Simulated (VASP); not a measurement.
Calculation: PBEsol GGA, VASP's PBE PAW potentials (set 64) (plane waves; VASP).

VASP ran on this input.

INCAR:
```
SYSTEM = Cu3Au
PREC = Accurate
ENCUT = 500
EDIFF = 1E-6
NELM = 100
ALGO = Normal
LREAL = .FALSE.
LASPH = .TRUE.
ISMEAR = 1
SIGMA = 0.1
GGA = PS
LMAXMIX = 6
LWAVE = .FALSE.
LCHARG = .FALSE.
IBRION = 2
ISIF = 3
NSW = 40
EDIFFG = -0.02
```

### KPOINTS
```
Automatic
0
Gamma
  8 8 8
0 0 0
```

POSCAR:
```
Cu3Au
1
    3.7137839011     0.0000000000     0.0000000000
    0.0000000000     3.7137839011    -0.0000000000
    0.0000000000    -0.0000000000     3.7137839011
Cu Au
3 1
Direct
  0.0000000000   0.5000000000   0.5000000000
  0.5000000000   0.0000000000   0.5000000000
  0.5000000000   0.5000000000   0.0000000000
  0.0000000000   0.0000000000   0.0000000000
```

POTCAR, in this order: Cu Au (PBE.64 set). Program: vasp_std.

What VASP printed:

OSZICAR:
```
       N       E                     dE             d eps       ncg     rms          rms(c)
DAV:   1     0.351419865887E+03    0.35142E+03   -0.20318E+04  1908   0.267E+03
DAV:   2     0.133454395909E+02   -0.33807E+03   -0.32855E+03  1820   0.440E+02
DAV:   3    -0.192753409726E+02   -0.32621E+02   -0.31125E+02  2354   0.174E+02
DAV:   4    -0.202874289190E+02   -0.10121E+01   -0.10055E+01  2504   0.345E+01
DAV:   5    -0.203000688544E+02   -0.12640E-01   -0.12627E-01  2708   0.324E+00    0.175E+01
DAV:   6    -0.184561927124E+02    0.18439E+01   -0.33054E+01  2092   0.131E+02    0.807E+00
DAV:   7    -0.170676798202E+02    0.13885E+01   -0.85120E+00  2252   0.962E+01    0.522E+00
DAV:   8    -0.170642923222E+02    0.33875E-02   -0.57027E-01  2528   0.878E+00    0.345E+00
DAV:   9    -0.170667253163E+02   -0.24330E-02   -0.36481E-01  2806   0.145E+01    0.212E+00
DAV:  10    -0.170314169321E+02    0.35308E-01   -0.17017E-01  2944   0.112E+01    0.165E-01
DAV:  11    -0.170325056831E+02   -0.10888E-02   -0.15216E-02  2532   0.136E+00    0.236E-01
DAV:  12    -0.170323321222E+02    0.17356E-03   -0.34746E-04  2812   0.254E-01    0.931E-02
DAV:  13    -0.170322873145E+02    0.44808E-04   -0.22538E-04  2744   0.169E-01    0.146E-02
DAV:  14    -0.170322878620E+02   -0.54751E-06   -0.16626E-05  1982   0.470E-02    0.109E-02
DAV:  15    -0.170322878850E+02   -0.22980E-07   -0.25680E-07  1020   0.104E-02
   1 F= -.17032288E+02 E0= -.17031459E+02  d E =-.170323E+02
       N       E                     dE             d eps       ncg     rms          rms(c)
DAV:   1    -0.170685252384E+02   -0.36237E-01   -0.59206E-01  2026   0.145E+01    0.151E+00
DAV:   2    -0.170444241853E+02    0.24101E-01   -0.29637E-01  1948   0.131E+01    0.662E-01
DAV:   3    -0.170332732189E+02    0.11151E-01   -0.68666E-02  2048   0.748E+00    0.332E-01
DAV:   4    -0.170325391742E+02    0.73404E-03   -0.28287E-03  2754   0.977E-01    0.231E-01
DAV:   5    -0.170321964952E+02    0.34268E-03   -0.14562E-03  2878   0.913E-01    0.897E-02
DAV:   6    -0.170321194340E+02    0.77061E-04   -0.27177E-04  2802   0.303E-01    0.351E-02
DAV:   7    -0.170321144169E+02    0.50172E-05   -0.77862E-05  2798   0.131E-01    0.756E-03
DAV:   8    -0.170321147742E+02   -0.35736E-06   -0.72545E-06  1866   0.310E-02
   2 F= -.17032115E+02 E0= -.17031357E+02  d E =0.173111E-03
       N       E                     dE             d eps       ncg     rms          rms(c)
DAV:   1    -0.170458064213E+02   -0.13692E-01   -0.21211E-01  2016   0.861E+00    0.926E-01
DAV:   2    -0.170374278963E+02    0.83785E-02   -0.11322E-01  1976   0.807E+00    0.422E-01
DAV:   3    -0.170328749006E+02    0.45530E-02   -0.26716E-02  2028   0.478E+00    0.192E-01
DAV:   4    -0.170326599220E+02    0.21498E-03   -0.11286E-03  2764   0.545E-01    0.141E-01
DAV:   5    -0.170325402162E+02    0.11971E-03   -0.54804E-04  2858   0.558E-01    0.523E-02
DAV:   6    -0.170325104402E+02    0.29776E-04   -0.95869E-05  2804   0.181E-01    0.234E-02
DAV:   7    -0.170325071646E+02    0.32756E-05   -0.30119E-05  2786   0.824E-02    0.409E-03
DAV:   8    -0.170325068152E+02    0.34940E-06   -0.25201E-06  1212   0.179E-02
   3 F= -.17032507E+02 E0= -.17031707E+02  d E =-.218930E-03
```

### OUTCAR
```
------------------------ aborting loop because EDIFF is reached ----------------------------------------
  FORCE on cell =-STRESS in cart. coord.  units (eV):
  Direction    XX          YY          ZZ          XY          YZ          ZX
  --------------------------------------------------------------------------------------
  Total        0.0028185      0.0028185      0.0028185     -0.0000000     -0.0000000      0.0000000
  in kB        0.0879272      0.0879272      0.0879272     -0.0000000     -0.0000000      0.0000000
  external PRESSURE =       0.0879272 kB  Pullay stress =       0.0000000 kB
  volume of cell :       51.36
      direct lattice vectors                 reciprocal lattice vectors
     3.717083562  0.000000000 -0.000000000     0.269028119  0.000000000  0.000000000
    -0.000000000  3.717083562  0.000000000     0.000000000  0.269028119  0.000000000
    -0.000000000 -0.000000000  3.717083562     0.000000000 -0.000000000  0.269028119
  FREE ENERGIE OF THE ION-ELECTRON SYSTEM (eV)
  ---------------------------------------------------
  free  energy   TOTEN  =       -17.0325068152 eV

  energy  without entropy=      -17.0301064295  energy(sigma->0) =      -17.03170669

 reached required accuracy - stopping structural energy minimisation
```
(Selected blocks of OUTCAR.)

File CONTCAR:
```
Cu3Au
   1.00000000000000
     3.7170835624585714    0.0000000000000000   -0.0000000000000000
    -0.0000000000000000    3.7170835624585714    0.0000000000000000
    -0.0000000000000000   -0.0000000000000000    3.7170835624585714
  Cu              Au
     3     1
Direct
     0.0000000000000000    0.5000000000000000    0.5000000000000000
     0.5000000000000000    0.0000000000000000    0.5000000000000000
     0.5000000000000000    0.5000000000000000    0.0000000000000000
     0.0000000000000000    0.0000000000000000    0.0000000000000000
```

The compound is Cu3Au in the L1_2 structure. This run relaxes it. Symmetry was kept, so distortions that lower it aren't found.
